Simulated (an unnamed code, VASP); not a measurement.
# LaMnAs3 in VASP and in the unnamed code

INCAR

```
SYSTEM = LaMnAs3
PREC     = Accurate       ! precision mode
ENCUT    = 520            ! plane-wave cutoff, eV
EDIFF    = 1E-6           ! SCF threshold, eV
ISMEAR   = -1             ! smearing method
SIGMA    = 0.1            ! smearing width, eV
LREAL    = .False.        ! projectors in reciprocal space
LASPH    = .True.         ! aspherical terms in the spheres
NELM     = 60             ! most SCF steps
ALGO     = Normal         ! electronic algorithm
ISIF     = 2              ! what is computed and relaxed
LWAVE    = .False.        ! write WAVECAR
LCHARG   = .True.         ! write CHGCAR
GGA      = PE             ! functional
LELF     = .True.         ! ELF
LVHAR    = .True.       
NBANDS   = 28             ! bands
```

The input KPOINTS:

```
Automatic mesh
0
Gamma
  4 4 4
  0 0 0
```

Contents of POSCAR:

```
LaMnAs3
1.0
    4.5739020000      0.0000000000      0.0000000000
    0.0000000000      4.5739020000      0.0000000000
    0.0000000000      0.0000000000      4.5739020000
La As Mn
1 3 1
Direct
    0.0000000000      0.0000000000      0.0000000000
    0.5000000000      0.5000000000      0.0000000000
    0.0000000000      0.5000000000      0.5000000000
    0.5000000000      0.0000000000      0.5000000000
    0.5000000000      0.5000000000      0.5000000000
```

Input for the unnamed code:

```yaml
crystal:
  lattice:
    - [4.573902, 0.0, 0.0]
    - [0.0, 4.573902, 0.0]
    - [0.0, 0.0, 4.573902]
  atoms:
    - { symbol: La, position: [0.0, 0.0, 0.0] }
    - { symbol: As, position: [0.5, 0.5, 0.0] }
    - { symbol: As, position: [0.0, 0.5, 0.5] }
    - { symbol: As, position: [0.5, 0.0, 0.5] }
    - { symbol: Mn, position: [0.5, 0.5, 0.5] }
  symmetry: { tolerance: 0.0003 }
kpoints:
  mp_grid: { grid: [4, 4, 4], shift: [0, 0, 0] }
magnetization:
  spin_polarized: false
scf:
  occupations: { method: fermi_dirac }
hamiltonian:
  pseudopotentials: { kind: paw }
  xc: pbe
basis:
  ecutwfc: 420
output:
  forces: true
  stress: true
  eigenvalues: true
```

The cell was built by a generator and needn't be a form met in nature.

Alike in both runs: task single point; functional PBE; k mesh 4 × 4 × 4; no spin polarisation.

|  | VASP | unnamed code |
| --- | --- | --- |
| version | VASP 6.6.1 | unnamed code |
| potentials or method | VASP PAW PBE potentials, release 64 (La, As, Mn_pv) | PAW plane waves |
| plane-wave cutoff (eV) | 520 | 420 |
| occupations | fermi-dirac, width 0.1 eV | fermi-dirac |
| valence electrons in the cell | 39 | 71 |

The unnamed code gave:

- gap on the k mesh at the Fermi level (eV): none
- pressure (GPa): 10.4

Problem. Estimate VASP's values.

Solution. gap on the k mesh at the Fermi level (eV): none; pressure (GPa): 10.5.

A gap of «none» marks a metal or a gap that the smearing closes. The two sets of potentials don't hold the same shells in valence.

Spin-orbit coupling is left out, which matters for the levels of La. Spin polarisation is off, so any magnetic state and its effect on volume and gap are missing.

How long it took:

- unnamed code: 2.7 s of wall time on 1 thread of an Intel Xeon Platinum 8488C (Sapphire Rapids), started by `dft run input.yaml --threads 1 --pin off --max-ram 2560MiB --backend cpu --events-out ev --progress --plain --runs-dir out`.

Each run was timed once on a host shared with other jobs, which can slow it. A run may also have computed things that aren't shown. The unnamed code was a development build. These times show the scale of the cost.
